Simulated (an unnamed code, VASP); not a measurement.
Cs2CdC: VASP beside the unnamed code

Contents of INCAR:

```
PREC = Accurate
ENCUT = 600
EDIFF = 1E-6
ISMEAR = 0
SIGMA = 0.1
LREAL = F
LASPH = T
NELM = 60
ALGO = Normal
ISIF = 3
LWAVE = F
LCHARG = F
GGA = PE
IBRION = 2
NSW = 90
EDIFFG = -0.04
```

Contents of KPOINTS:

```
Automatic mesh
0
Gamma
  4 4 2
```

POSCAR

```
Cs2CdC
1.0
    4.1195609400      0.0000000000      0.0000000000
    0.0000000000      4.1195609400      0.0000000000
    0.0000000000      0.0000000000      8.5309813900
Cs Cd C
2 1 1
Direct
    0.0000000000      0.0000000000      0.7664309700
    0.0000000000      0.0000000000      0.2335690300
    0.5000000000      0.5000000000      0.0000000000
    0.5000000000      0.5000000000      0.5000000000
```

Input for the unnamed code:

```yaml
crystal:
  lattice:
    - [4.11956094, 0.0, 0.0]
    - [0.0, 4.11956094, 0.0]
    - [0.0, 0.0, 8.53098139]
  atoms:
    - { symbol: Cs, position: [0.0, 0.0, 0.76643097] }
    - { symbol: Cs, position: [0.0, 0.0, 0.23356903] }
    - { symbol: Cd, position: [0.5, 0.5, 0.0] }
    - { symbol: C, position: [0.5, 0.5, 0.5] }
basis:
  ecutwfc: 420
kpoints:
  mp_grid: { grid: [4, 4, 2] }
hamiltonian:
  xc: pbe
scf:
  occupations: { method: gaussian, width: 0.1 }
  lower_state_search: "off"
output:
  forces: true
  stress: true
  eigenvalues: true
relax:
  adjacent_minimum: "off"
  f_tol: 0.04
  max_steps: 70
  cell: { stress_tol: 0.4 }
```

Change from the starting cell: species swapped into the Er2InAg type (P4/mmm, No. 123).

Alike in both runs: task relaxation of cell and atoms; functional PBE; k mesh 4 × 4 × 2; occupations gaussian, width 0.1 eV; no spin polarisation.

```csv
,VASP,unnamed code
version,VASP 6.6.1,unnamed code
potentials or method,"VASP PAW PBE potentials, release 64 (Cs_sv, Cd, C)","scalar-relativistic, plane waves, PAW"
plane-wave cutoff (eV),600,420
valence electrons in the cell,34,42
```

|  | VASP | unnamed code | unnamed code less VASP |
| --- | --- | --- | --- |
| gap on the k mesh at the Fermi level, each at its own relaxed structure (eV) | none | none | - |
| relaxed volume (Å³/atom) | 37.49 | 37.80 | +0.309 |
| relaxed cell length with the largest relative difference (Å) | 3.874 | 3.896 | +0.0214 |
| energy change over the relaxation (meV/atom) | -283 | -283 | -0.8 |

A gap of «none» marks a metal or a gap that the smearing closes. The two sets of potentials don't hold the same shells in valence.

Caveats: the k mesh is coarse (spacing up to 0.38 Å⁻¹), so the values aren't converged. The runs have no spin-orbit coupling, so splittings on Cs are missing.

Time and hardware:

- unnamed code: 24 s of wall time on 1 thread of an Arm Neoverse V2, started by `dft run input.yaml --threads 1 --pin off --max-ram 2048MiB --backend cpu --events-out ev --progress --plain --runs-dir out`.

Each run was timed once on a host shared with other jobs, which can slow it. The unnamed code's time covers its whole relaxation, of 8 steps. The unnamed code was a development build. These times show the scale of the cost.
